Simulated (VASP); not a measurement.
Method: PBEsol GGA, VASP's PBE PAW potentials (set 64) (plane waves; VASP 6.6.1).

VASP ran on this input.

**POSCAR**
```
C
1
    2.5906189710     0.0000000000     0.0000000000
    0.0000000000     2.5906189710     0.0000000000
    0.0000000000     0.0000000000     3.4708994105
C
4
Direct
  0.0000000000   0.0000000000   0.0000000000
  0.5000000000   0.0000000000   0.2500000000
  0.5000000000   0.5000000000   0.5000000000
  0.0000000000   0.5000000000   0.7500000000
```

### INCAR
```
LREAL = .FALSE.   # projection in real space or not
GGA = PS
NELM = 100   # most electronic steps
SIGMA = 0.05   # width (eV)
LASPH = .TRUE.
NSW = 30   # most ionic steps
ENCUT = 620   # plane-wave cut-off (eV)
EDIFF = 1E-6
ISIF = 3
LATTICE_CONSTRAINTS = .FALSE. .FALSE. .TRUE.
IBRION = 2
PREC = Accurate
LWAVE = .FALSE.
ALGO = Normal   # blocked Davidson
ISMEAR = 0
EDIFFG = -0.01
LCHARG = .FALSE.
SYSTEM = C
```

**KPOINTS**
```
K-points
0
gamma
  9 9 6
0 0 0
```

POTCAR, in this order: C (PBE.64 set). Program: vasp_std.

The run wrote:

File OUTCAR:
```
 ion  position               nearest neighbor table
   1  0.000  0.000  0.000-   2 1.56   4 1.56   4 1.56   2 1.56
   2  0.500  0.000  0.250-   1 1.56   3 1.56   3 1.56   1 1.56
   3  0.500  0.500  0.500-   2 1.56   4 1.56   2 1.56   4 1.56
   4  0.000  0.500  0.750-   1 1.56   3 1.56   1 1.56   3 1.56
  LATTYP: Found a simple tetragonal cell.
 ALAT       =     2.5906189710
 C/A-ratio  =     1.3397954116
 Subroutine PRICEL returns following result:
  LATTYP: Found a body centered tetragonal cell.
 ALAT       =     2.5906189710
 C/A-ratio  =     1.3397954116
 Subroutine GETGRP returns: Found 16 space group operations
The static configuration has the point symmetry D_2d.
 The point group associated with its full space group is D_4h.
The dynamic configuration has the point symmetry D_2d.
 Subroutine INISYM returns: Found 16 space group operations
 Subroutine IBZKPT returns following result:
 Found     60 irreducible k-points:

 Following reciprocal coordinates:
            Coordinates               Weight
  0.000000  0.000000  0.000000      1.000000
  0.111111  0.000000  0.000000      4.000000
  0.222222  0.000000  0.000000      4.000000
  0.333333  0.000000  0.000000      4.000000
  0.444444  0.000000  0.000000      4.000000
  0.111111  0.111111  0.000000      4.000000
  0.222222  0.111111  0.000000      8.000000
  0.333333  0.111111  0.000000      8.000000
  0.444444  0.111111  0.000000      8.000000
  0.222222  0.222222  0.000000      4.000000
  0.333333  0.222222  0.000000      8.000000
  0.444444  0.222222  0.000000      8.000000
  0.333333  0.333333  0.000000      4.000000
  0.444444  0.333333  0.000000      8.000000
  0.444444  0.444444  0.000000      4.000000
  0.000000  0.000000  0.166667      2.000000
  0.111111  0.000000  0.166667      8.000000
  0.222222  0.000000  0.166667      8.000000
...
```

File OSZICAR:
```
       N       E                     dE             d eps       ncg     rms          rms(c)
DAV:   1     0.356905915197E+02    0.35691E+02   -0.97309E+03  1440   0.151E+03
DAV:   2    -0.369635233022E+02   -0.72654E+02   -0.66412E+02  2068   0.228E+02
DAV:   3    -0.395390303972E+02   -0.25755E+01   -0.25603E+01  1860   0.408E+01
DAV:   4    -0.395642676135E+02   -0.25237E-01   -0.25191E-01  1852   0.433E+00
DAV:   5    -0.395648154341E+02   -0.54782E-03   -0.54769E-03  1836   0.540E-01    0.757E+00
DAV:   6    -0.386656392108E+02    0.89918E+00   -0.59177E-01  1632   0.604E+00    0.446E+00
DAV:   7    -0.383507162508E+02    0.31492E+00   -0.68099E-01  1632   0.663E+00    0.893E-01
DAV:   8    -0.383514185892E+02   -0.70234E-03   -0.13125E-02  1832   0.964E-01    0.362E-02
DAV:   9    -0.383514591867E+02   -0.40597E-04   -0.12699E-04  1804   0.106E-01    0.231E-02
DAV:  10    -0.383514758412E+02   -0.16654E-04   -0.12375E-05  1784   0.366E-02    0.319E-03
DAV:  11    -0.383514754771E+02    0.36407E-06   -0.54368E-07  1280   0.620E-03
   1 F= -.38351475E+02 E0= -.38351475E+02  d E =-.383515E+02
       N       E                     dE             d eps       ncg     rms          rms(c)
DAV:   1    -0.383679786983E+02   -0.16503E-01   -0.12013E+00  1528   0.109E+01    0.622E-01
DAV:   2    -0.383641437489E+02    0.38349E-02   -0.21789E-02  1836   0.133E+00    0.364E-01
DAV:   3    -0.383618414115E+02    0.23023E-02   -0.49665E-03  1600   0.566E-01    0.569E-02
DAV:   4    -0.383618375480E+02    0.38635E-05   -0.73652E-05  1740   0.774E-02    0.431E-02
DAV:   5    -0.383618313154E+02    0.62326E-05   -0.50246E-06  1704   0.241E-02    0.395E-03
DAV:   6    -0.383618310753E+02    0.24007E-06   -0.11595E-07  1008   0.378E-03
   2 F= -.38361831E+02 E0= -.38361831E+02  d E =-.103556E-01
       N       E                     dE             d eps       ncg     rms          rms(c)
DAV:   1    -0.383697291920E+02   -0.78979E-02   -0.18135E-01  1540   0.431E+00    0.242E-01
DAV:   2    -0.383691783468E+02    0.55085E-03   -0.33589E-03  1816   0.523E-01    0.141E-01
DAV:   3    -0.383688475974E+02    0.33075E-03   -0.69270E-04  1612   0.212E-01    0.210E-02
DAV:   4    -0.383688478206E+02   -0.22320E-06   -0.10062E-05  1752   0.290E-02    0.163E-02
DAV:   5    -0.383688479998E+02   -0.17921E-06   -0.59648E-07  1032   0.889E-03
   3 F= -.38368848E+02 E0= -.38368848E+02  d E =-.173725E-01
```

OUTCAR:
```
------------------------ aborting loop because EDIFF is reached ----------------------------------------
  FORCE on cell =-STRESS in cart. coord.  units (eV):
  Direction    XX          YY          ZZ          XY          YZ          ZX
  --------------------------------------------------------------------------------------
  Total       -4.7548079     -4.7548079     -0.0001968      0.0000000      0.0000000      0.0000000
  in kB     -321.8697607   -321.8697607     -0.0133244      0.0000000      0.0000000      0.0000000
  external PRESSURE =    -214.5842819 kB  Pullay stress =       0.0000000 kB
  volume of cell :       23.67
      direct lattice vectors                 reciprocal lattice vectors
     2.590618971  0.000000000  0.000000000     0.386008136  0.000000000  0.000000000
     0.000000000  2.590618971  0.000000000     0.000000000  0.386008136  0.000000000
     0.000000000  0.000000000  3.526600776     0.000000000  0.000000000  0.283559173
 POSITION                                       TOTAL-FORCE (eV/Angst)
 -----------------------------------------------------------------------------------
      0.00000      0.00000      0.00000        -0.000000      0.000000      0.000000
      1.29531      0.00000      0.88165         0.000000     -0.000000     -0.000000
      1.29531      1.29531      1.76330        -0.000000      0.000000      0.000000
      0.00000      1.29531      2.64495        -0.000000     -0.000000      0.000000
 -----------------------------------------------------------------------------------
    total drift:                                0.000000      0.000000     -0.000000
  FREE ENERGIE OF THE ION-ELECTRON SYSTEM (eV)
  ---------------------------------------------------
  free  energy   TOTEN  =       -38.3688479998 eV

  energy  without entropy=      -38.3688479998  energy(sigma->0) =      -38.36884800

 reached required accuracy - stopping structural energy minimisation
```
(Selected blocks of OUTCAR.)

CONTCAR:
```
C
   1.00000000000000
     2.5906189710000000    0.0000000000000000    0.0000000000000000
     0.0000000000000000    2.5906189710000000    0.0000000000000000
     0.0000000000000000    0.0000000000000000    3.5266007764306337
  C
     4
Direct
     0.0000000000000000    0.0000000000000000    0.0000000000000000
     0.5000000000000000    0.0000000000000000    0.2500000000000000
     0.5000000000000000    0.5000000000000000    0.5000000000000000
     0.0000000000000000    0.5000000000000000    0.7500000000000000
```

**OUTCAR**
```
 val. band max:        9.4641759521   @ k =   0.0000   0.0000   0.0000

 cond. band min:      12.4805397853   @ k =   0.0000   0.0000   0.3333


 Fermi energy:         9.6578408524

 k-point     1 :       0.0000    0.0000    0.0000
  band No.  band energies     occupation
      1     -11.8531      2.00000
      2      -2.9879      2.00000
      3      -2.9879      2.00000
      4       2.6668      2.00000
      5       2.6668      2.00000
      6       8.9291      2.00000
      7       8.9291      2.00000
      8       9.4642      2.00000
      9      13.0533      0.00000
     10      13.0533      0.00000
     11      14.2405      0.00000
     12      14.6964      0.00000

 k-point     2 :       0.1111    0.0000    0.0000
  band No.  band energies     occupation
      1     -11.6367      2.00000
      2      -2.9668      2.00000
      3      -2.7960      2.00000
      4       1.7298      2.00000
      5       2.8487      2.00000
      6       7.8524      2.00000
      7       8.5798      2.00000
      8       8.7731      2.00000
      9      13.2335      0.00000
     10      14.5162      0.00000
     11      14.9152      0.00000
     12      15.0646      0.00000

 k-point     3 :       0.2222    0.0000    0.0000
  band No.  band energies     occupation
      1     -10.9908      2.00000
      2      -3.2872      2.00000
      3      -2.2226      2.00000
      4       0.3286      2.00000
      5       3.3798      2.00000
      6       5.7788      2.00000
      7       6.7413      2.00000
      8       8.2898      2.00000
      9      13.7628      0.00000
     10      15.5651      0.00000
     11      16.2842      0.00000
     12      16.8630      0.00000

 k-point     4 :       0.3333    0.0000    0.0000
  band No.  band energies     occupation
      1      -9.9257      2.00000
      2      -4.7345      2.00000
      3      -1.2742      2.00000
      4       0.2874      2.00000
      5       3.6340      2.00000
      6       4.2156      2.00000
...
```

The compound is C in the diamond structure. This cell is a film held at an in-plane strain of +3 % and +3 %. Symmetry was kept, so distortions that lower it aren't found.
